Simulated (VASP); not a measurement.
# BiAs: what each functional gives, and what it costs, part 3 of 9

Wanted: bands and gap of BiAs from one functional after another. The cell is invented: it takes the structure of a Materials Project entry for AsP (space group 160 there), with some of its atoms replaced by other elements, volume scaled by an estimate. It may not be a known or stable phase. LASPH is on for some levels and off for others; the table marks which.

VASP 6.6.1, plane waves and PAW; the level of theory is named at each step.

Still holding for the runs below: Spin-orbit coupling is off here; with elements this heavy it splits and shifts levels by tenths of an eV or more.

So far, least gap on mesh and path (eV): step 4 (bands, level PBE, k 4×4×4) 0.0801; step 5 (bands, level LDA, k 4×4×4) 0.0302. The relaxed cell has a = 4.253, c = 11.048 Å (conventional setting).

**6. Bands with PBEsol, k 4×4×4**

This step: PBEsol; plane waves and PAW (Bi_d, As); invented cell (VASP 6.6.1).

PBEsol restores the gradient expansion of exchange and is tuned for the cells of solids.

File INCAR:

```
SYSTEM = BiAs
PREC = Accurate
ENCUT = 400
EDIFF = 1E-06
NELM = 100
ISMEAR = 0
SIGMA = 0.02
LREAL = .FALSE.
ALGO = Normal
GGA = PS
NBANDS = 22
LORBIT = 11
LWAVE = .FALSE.
LCHARG = .FALSE.
KPAR = 4
```

File POSCAR:

```
BiAs
1.0
    2.1264006924      1.2276782936      3.6825905750
   -2.1264006924      1.2276782936      3.6825905750
    0.0000000000     -2.4553565871      3.6825905750
Bi As
1 1
Direct
    0.2317986543      0.2317986543      0.2317986543
    0.7682013457      0.7682013457      0.7682013457
```

File KPOINTS:

```
Automatic mesh
0
Gamma
4 4 4
0 0 0
```

File KPOINTS_OPT:

```
Line mode
16
Line-mode
Reciprocal
  0.00000000   0.00000000   0.00000000 GAMMA
  0.50000000   0.00000000   0.00000000 L

  0.50000000   0.00000000   0.00000000 L
  0.50000000   0.24075861  -0.24075861 B1

  0.75924139   0.50000000   0.24075861 B
  0.50000000   0.50000000   0.50000000 Z

  0.50000000   0.50000000   0.50000000 Z
  0.00000000   0.00000000   0.00000000 GAMMA

  0.00000000   0.00000000   0.00000000 GAMMA
  0.37037930   0.00000000  -0.37037930 X

  0.62962070   0.37037930   0.00000000 Q
  0.50000000   0.50000000   0.00000000 F

  0.50000000   0.50000000   0.00000000 F
  0.62962070   0.62962070   0.24075861 P1

  0.62962070   0.62962070   0.24075861 P1
  0.50000000   0.50000000   0.50000000 Z

  0.50000000   0.00000000   0.00000000 L
  0.75924139   0.37037930   0.37037930 P
```

The projector-augmented-wave data sets are Bi_d and As (PBE family, release 64).

Run with:

```sh
$ mpirun -np 4 vasp_std
```

Numbers of over 12 decimals in the logs are rounded to 6 here.

Output:

```text
[banner, memory and clock lines left out]
running    4 mpi-ranks, on    1 nodes
[...]
[... a notice as in an earlier step ...]

 LDA part: xc-table for (Slater+PW92), standard interpolation
 POSCAR, INCAR and KPOINTS ok, starting setup
[...]
entering main loop
       N       E                     dE             d eps       ncg     rms          rms(c)
DAV:   1     0.161569032639E+03    0.16157E+03   -0.83305E+03   584   0.809E+02
DAV:   2     0.385543021633E+01   -0.15771E+03   -0.15055E+03   592   0.267E+02
DAV:   3    -0.930067726987E+01   -0.13156E+02   -0.13078E+02   686   0.772E+01
DAV:   4    -0.963984725951E+01   -0.33917E+00   -0.33899E+00   686   0.133E+01
[...]
DAV:  10    -0.949627547950E+01   -0.34795E-05   -0.82547E-05   698   0.388E-02    0.226E-02
DAV:  11    -0.949627444420E+01    0.10353E-05   -0.16738E-05   840   0.225E-02    0.969E-03
DAV:  12    -0.949627407808E+01    0.36612E-06   -0.18729E-06   690   0.679E-03
   1 F= -.94962741E+01 E0= -.94962741E+01  d E =-.400488E-10
 Start KPOINTS_OPT (optional k-point list driver)
k-point batch [1-13\144]
       N       E                     dE             ncg
DAV:   1     0.179124595876E+02   -0.26506E+04      572
DAV:   2    -0.201776907416E+04   -0.20357E+04      626
DAV:   3    -0.218600285075E+04   -0.16823E+03      674
DAV:   4    -0.219004081776E+04   -0.40380E+01      698
DAV:   5    -0.219018636122E+04   -0.14554E+00      792
DAV:   6    -0.219019358635E+04   -0.72251E-02      778
DAV:   7    -0.219019366409E+04   -0.77737E-04      816
DAV:   8    -0.219019366529E+04   -0.11964E-05      542
DAV:   9    -0.219019366541E+04   -0.12896E-06      498
[...]
k-point batch [144-144\144]
       N       E                     dE             ncg
DAV:   1     0.663721037453E+04   -0.55865E+03       44
DAV:   2     0.648413461124E+04   -0.15308E+03       52
DAV:   3     0.647150566527E+04   -0.12629E+02       50
DAV:   4     0.647118790274E+04   -0.31776E+00       56
DAV:   5     0.647117763401E+04   -0.10269E-01       56
DAV:   6     0.647117691325E+04   -0.72076E-03       72
DAV:   7     0.647117691014E+04   -0.31088E-05       50
DAV:   8     0.647117691011E+04   -0.38871E-07       40
```

Wall time 46 s (4 MPI ranks of Intel Xeon Platinum 8488C (Sapphire Rapids), shared host); peak memory 0.63 GiB; 2.6 min of CPU time.

Parts of OUTCAR (step 6):

```text
  Total       -1.0202012     -1.0202017     -1.1298219      0.0000000     -0.0000000      0.0000000
  in kB      -28.3375330    -28.3375460    -31.3824038      0.0000000     -0.0000000      0.0000000
  external PRESSURE =     -29.3524942 kB  Pullay stress =       0.0000000 kB

 POSITION                                       TOTAL-FORCE (eV/Angst)
 -----------------------------------------------------------------------------------
      0.00000      0.00000      2.56086         0.000000     -0.000000     -0.238698
      0.00000      0.00000      8.48691         0.000000      0.000000      0.238698
 -----------------------------------------------------------------------------------
    total drift:                                0.000000     -0.000002     -0.000005

  FREE ENERGIE OF THE ION-ELECTRON SYSTEM (eV)
  ---------------------------------------------------
  free  energy   TOTEN  =        -9.4962740781 eV

  energy  without entropy=       -9.4962740780  energy(sigma->0) =       -9.49627408

[... 2 parts as in an earlier step ...]

[... 1 further part left out ...]
[key lines of the parts left out:]
E-fermi :   5.2906
```

The PAW data sets were made with PBE, which is usual practice but a small mismatch for other functionals. At this level the cell is under a tension of 2.9 GPa, so at these settings it is away from equilibrium.

The electronic bands at the labelled points (eV, zero at the valence-band top; v1 is the highest filled band, c1 the lowest empty one):

```csv
point,v4,v3,v2,v1,c1,c2,c3,c4
Γ,-6.52,-1.39,-1.28,-1.28,2.74,3.46,3.46,6.42
0.53 of the way,-8.21,-1.41,-1.36,-0.84,1.38,2.00,2.20,6.00
L,-10.25,-1.38,-1.34,-0.11,0.05,0.91,1.38,8.27
0.53 of the way,-10.19,-3.71,-2.57,-0.98,1.04,3.40,4.20,6.94
B1,-9.81,-4.32,-4.19,-0.39,1.24,5.08,5.14,7.04
jump to B,-9.81,-4.32,-4.19,-0.39,1.24,5.08,5.14,7.04
0.47 of the way,-9.43,-3.75,-2.86,-0.07,0.81,3.83,4.37,6.82
Z,-9.52,-0.80,-0.80,-0.76,0.98,0.98,1.18,7.68
0.53 of the way,-7.81,-1.14,-1.14,-0.98,1.95,2.23,2.23,5.91
Γ,-6.52,-1.39,-1.28,-1.28,2.74,3.46,3.46,6.42
0.53 of the way,-8.61,-2.93,-0.89,-0.60,0.89,1.30,3.99,5.74
X,-9.88,-4.64,-2.52,-2.48,3.20,3.59,5.31,5.90
jump to Q,-9.88,-4.64,-2.52,-2.48,3.20,3.59,5.31,5.90
0.47 of the way,-9.27,-4.85,-2.90,-2.89,2.99,4.71,5.37,6.49
F,-8.98,-4.90,-3.05,-3.05,2.47,5.40,6.03,6.77
0.53 of the way,-9.18,-4.86,-2.92,-2.81,2.72,4.84,5.62,6.53
P1,-9.51,-4.69,-2.60,-2.32,2.92,3.85,5.43,6.02
0.53 of the way,-9.45,-3.30,-1.67,-1.06,1.77,2.18,3.90,6.77
Z,-9.52,-0.80,-0.80,-0.76,0.98,0.98,1.18,7.68
jump to L,-10.25,-1.38,-1.34,-0.11,0.05,0.91,1.38,8.27
0.53 of the way,-10.01,-3.42,-1.99,-1.51,1.82,2.43,3.72,6.47
P,-9.51,-4.69,-2.60,-2.32,2.92,3.85,5.43,6.02
```

Of the projections kept (Bi, As), the largest for each band there; the rest of the weight can lie on other orbitals:

```csv
point,v4,v3,v2,v1,c1,c2,c3,c4
Γ,As 0.52,As 0.59,As 0.59,As 0.59,Bi 0.67,Bi 0.69,Bi 0.69,Bi 0.60
L,As 0.66,As 0.57,As 0.57,As 0.66,Bi 0.67,Bi 0.68,Bi 0.67,As 0.69
B1,As 0.68,Bi 0.54,Bi 0.54,As 0.61,Bi 0.68,As 0.67,As 0.63,Bi 0.72
B,As 0.68,Bi 0.54,Bi 0.54,As 0.61,Bi 0.68,As 0.67,As 0.63,Bi 0.72
Z,As 0.53,As 0.65,As 0.65,Bi 0.51,Bi 0.75,Bi 0.75,As 0.51,As 0.57
Γ,As 0.52,As 0.59,As 0.59,As 0.59,Bi 0.67,Bi 0.69,Bi 0.69,Bi 0.60
```

The electronic bands as a text plot (rows in eV, shown from -8.0 to 6.1 only; labels by their first letter):

```
    5.8 | ++++                   +++   +  ++  ++ ++++ ++       ++
    5.2 |            ++++               ++   + +++++ + +       +
    4.6 |            +   ++                 +   +   +
    4.0 |           +     +               ++   +     +  +     +
    3.4 |++        ++      +        ++++++     ++     +  +      +
    2.8 |+++      +        +       +++++      +  + +++++       ++
    2.2 |  +++     +        +    +++   ++    +    +     + +  +++
    1.7 |   +++++++         ++  ++       ++ +            +  +++
    1.1 |     +++++++++++++  +++         +++              ++++
    0.5 |      +           +++                            + +
   -0.1 |       ++      *****                             *
   -0.7 |   ****     ***     *****       ***             * **
   -1.3 |************       **  *********  **           *** ***
   -1.9 |          *        *          **    *        *** * ****
   -2.4 |         * *      *             **   **     ***     * **
   -3.0 |          *      **               *    *****    *
   -3.6 |           ***  **                 *           *     *
   -4.2 |            *****                   *         *       *
   -4.8 |                                     *********         *
   -5.4 |
   -6.0 |
   -6.5 |**                         ***
   -7.1 |  *                       *   **
   -7.7 |   *                     *      *
         Γ      L     B|B     Z      Γ        X|Q F  P    Z|L   P
```

The gap is 0.05 eV, indirect. Against PBE that is -0.03 eV; the cost is about the same.

**7. Bands with r2SCAN, k 4×4×4**

This step: r2SCAN; plane waves and PAW (Bi_d, As); invented cell (VASP 6.6.1).

r2SCAN adds the kinetic-energy density, costs more than a GGA and is run with LASPH.

Edit INCAR of step 6 so:

```diff
@@ -9,3 +9,4 @@
 ALGO = Normal
-GGA = PS
+METAGGA = R2SCAN
+LASPH = .TRUE.
 NBANDS = 22
```

POSCAR is that of step 6.

KPOINTS is that of step 6.

KPOINTS_OPT is that of step 6.

Run with:

```sh
$ mpirun -np 4 vasp_std
```

Output:

```text
[banner, memory and clock lines left out]
running    4 mpi-ranks, on    1 nodes
[...]
[... a notice as in an earlier step ...]

 LDA part: xc-table for (None), standard interpolation
 POSCAR, INCAR and KPOINTS ok, starting setup
[...]
entering main loop
       N       E                     dE             d eps       ncg     rms          rms(c)
DAV:   1     0.983410605913E+02    0.98341E+02   -0.85687E+03   578   0.833E+02
DAV:   2    -0.636257654414E+02   -0.16197E+03   -0.15468E+03   584   0.272E+02
DAV:   3    -0.773261796198E+02   -0.13700E+02   -0.13615E+02   674   0.800E+01
DAV:   4    -0.776948810061E+02   -0.36870E+00   -0.36847E+00   692   0.139E+01
[...]
DAV:  11    -0.733178241916E+02   -0.50628E-05   -0.13379E-04   800   0.931E-02    0.200E-02
DAV:  12    -0.733178259008E+02   -0.17091E-05   -0.12203E-05   780   0.363E-02    0.348E-03
DAV:  13    -0.733178254018E+02    0.49898E-06   -0.13125E-06   490   0.809E-03
   1 F= -.73317825E+02 E0= -.73317825E+02  d E =-.302136E-26
 Start KPOINTS_OPT (optional k-point list driver)
k-point batch [1-13\144]
       N       E                     dE             ncg
DAV:   1    -0.228301613363E+02   -0.26914E+04      572
DAV:   2    -0.213630753842E+04   -0.21135E+04      620
DAV:   3    -0.231280666426E+04   -0.17650E+03      680
DAV:   4    -0.231718456895E+04   -0.43779E+01      698
DAV:   5    -0.231735859257E+04   -0.17402E+00      792
DAV:   6    -0.231736645231E+04   -0.78597E-02      786
DAV:   7    -0.231736658353E+04   -0.13121E-03      810
DAV:   8    -0.231736658529E+04   -0.17615E-05      556
DAV:   9    -0.231736658539E+04   -0.10467E-06      496
[...]
k-point batch [144-144\144]
       N       E                     dE             ncg
DAV:   1     0.663348746536E+04   -0.56237E+03       44
DAV:   2     0.647475873838E+04   -0.15873E+03       52
DAV:   3     0.646151432608E+04   -0.13244E+02       50
DAV:   4     0.646117120285E+04   -0.34312E+00       56
DAV:   5     0.646115946611E+04   -0.11737E-01       50
DAV:   6     0.646115859557E+04   -0.87054E-03       72
DAV:   7     0.646115859179E+04   -0.37787E-05       56
DAV:   8     0.646115859174E+04   -0.45847E-07       40
```

Elapsed: 2.4 min, on 4 MPI ranks; peak memory 0.67 GiB; 8.7 min of CPU time.

OUTCAR, selected parts (step 7):

```text
  Total       -0.5677851     -0.5677854     -0.3764652      0.0000000     -0.0000000      0.0000000
  in kB      -15.7710351    -15.7710424    -10.4568543      0.0000000     -0.0000000      0.0000000
  external PRESSURE =     -13.9996440 kB  Pullay stress =       0.0000000 kB

 POSITION                                       TOTAL-FORCE (eV/Angst)
 -----------------------------------------------------------------------------------
      0.00000      0.00000      2.56086         0.000000     -0.000000     -0.346615
      0.00000      0.00000      8.48691         0.000000      0.000000      0.346615
 -----------------------------------------------------------------------------------
    total drift:                                0.000000     -0.000002     -0.000815

  FREE ENERGIE OF THE ION-ELECTRON SYSTEM (eV)
  ---------------------------------------------------
  free  energy   TOTEN  =       -73.3178254018 eV

  energy  without entropy=      -73.3178254018  energy(sigma->0) =      -73.31782540

[... 2 parts as in an earlier step ...]

[... 1 further part left out ...]
[key lines of the parts left out:]
E-fermi :   5.4371
```

Electronic bands along the path, in eV, zero at the valence-band top; v1 is the highest filled band, c1 the lowest empty one:

```csv
point,v4,v3,v2,v1,c1,c2,c3,c4
Γ,-6.65,-1.53,-1.46,-1.46,2.88,3.61,3.61,6.89
0.53 of the way,-8.51,-1.55,-1.54,-0.87,1.56,2.16,2.32,6.52
L,-10.70,-1.55,-1.48,-0.08,0.22,1.07,1.49,8.95
0.53 of the way,-10.66,-3.89,-2.68,-1.11,1.23,3.63,4.41,7.45
B1,-10.24,-4.52,-4.38,-0.50,1.40,5.43,5.48,7.50
jump to B,-10.24,-4.52,-4.38,-0.50,1.40,5.43,5.48,7.50
0.47 of the way,-9.80,-3.92,-3.01,-0.14,0.95,4.04,4.59,7.35
Z,-9.89,-0.94,-0.94,-0.60,1.04,1.04,1.32,8.33
0.53 of the way,-8.07,-1.30,-1.30,-0.96,2.10,2.34,2.34,6.49
Γ,-6.65,-1.53,-1.46,-1.46,2.88,3.61,3.61,6.89
0.53 of the way,-8.94,-3.10,-1.02,-0.70,1.08,1.46,4.21,6.21
X,-10.31,-4.84,-2.66,-2.61,3.40,3.82,5.75,6.25
jump to Q,-10.31,-4.84,-2.66,-2.61,3.40,3.82,5.75,6.25
0.47 of the way,-9.65,-5.05,-3.06,-3.06,3.27,4.98,5.75,6.87
F,-9.34,-5.09,-3.26,-3.23,2.78,5.66,6.43,7.17
0.53 of the way,-9.55,-5.06,-3.12,-2.95,3.00,5.07,6.06,6.91
P1,-9.90,-4.89,-2.79,-2.39,3.13,4.02,5.93,6.37
0.53 of the way,-9.82,-3.45,-1.82,-1.04,1.93,2.27,4.09,7.32
Z,-9.89,-0.94,-0.94,-0.60,1.04,1.04,1.32,8.33
jump to L,-10.70,-1.55,-1.48,-0.08,0.22,1.07,1.49,8.95
0.53 of the way,-10.45,-3.57,-2.17,-1.52,1.98,2.55,3.96,7.02
P,-9.90,-4.89,-2.79,-2.39,3.13,4.02,5.93,6.37
```

Of the projections kept (Bi, As), the largest for each band there; the rest of the weight can lie on other orbitals:

```csv
point,v4,v3,v2,v1,c1,c2,c3,c4
Γ,As 0.51,As 0.60,As 0.59,As 0.59,Bi 0.68,Bi 0.69,Bi 0.69,Bi 0.60
L,As 0.61,As 0.57,As 0.59,As 0.66,Bi 0.72,Bi 0.66,Bi 0.67,As 0.67
B1,As 0.64,Bi 0.53,Bi 0.53,As 0.62,Bi 0.69,As 0.65,As 0.61,Bi 0.72
B,As 0.64,Bi 0.53,Bi 0.53,As 0.62,Bi 0.69,As 0.65,As 0.61,Bi 0.72
Z,As 0.52,As 0.66,As 0.66,Bi 0.50,Bi 0.76,Bi 0.76,Bi 0.51,As 0.54
Γ,As 0.51,As 0.60,As 0.59,As 0.59,Bi 0.68,Bi 0.69,Bi 0.69,Bi 0.60
```

The electronic bands as a text plot (rows in eV, shown from -8.0 to 6.2 only; labels by their first letter):

```
    5.9 |  +                           ++++   +  ++ +++         +
    5.3 |            +++++                   + +++ +   +       +
    4.7 |            +   ++                 +   +   +   +
    4.1 |           +     ++              ++   +     +        +
    3.6 |++        ++               ++++++    +++     +  +      +
    3.0 |+++      +        +       +++++      +  +++++++       ++
    2.4 |  +++     +        +    +++   ++    +          + +  +++
    1.8 |   +++++++         ++  ++       ++++            +  +++
    1.2 |     +++++++++++++  +++         +++              ++++
    0.6 |      +++         +++                            + +
    0.0 |       **      *****                             *
   -0.6 |    ***     ***     *****       ***             * **
   -1.2 |****    ****       *****************           * ** *
   -1.8 |********* *                 ****   **         **** ****
   -2.4 |         *        **            *    *      ***     ****
   -3.0 |           *     *               *    *******   *      *
   -3.6 |          * *   * *               *            *     *
   -4.1 |           *******                 **                 *
   -4.7 |             ***                     ***    ***        *
   -5.3 |                                        ****
   -5.9 |
   -6.5 |*                          ***
   -7.1 | *                        *   *
   -7.7 |  *                      *     *
         Γ      L     B|B     Z      Γ        X|Q F  P    Z|L   P
```

The gap is 0.22 eV, indirect. Against PBE that is +0.14 eV; this run took 3.0 times the core time.

(Part 3 of 9 ends here.)

[Lines on the potential files, build, host, timing and source positions are cut from VASP's logs without a mark.]

[Logs are printed without paths, hosts, clocks, repeated set-up lines and the standing remarks that a program may print on its own settings, such as how far it seeks lower states.]

[Hosts, paths, dates, database ids (printed as entryN), source tags and the programs' standing remarks are cut or masked in the printed files.]

[A measured line is paired with the nearest computed mode of its activity, which favours agreement.]

[In band tables of VASP the shares of atoms and orbitals are scaled to a sum of 1 inside the atoms' spheres.]
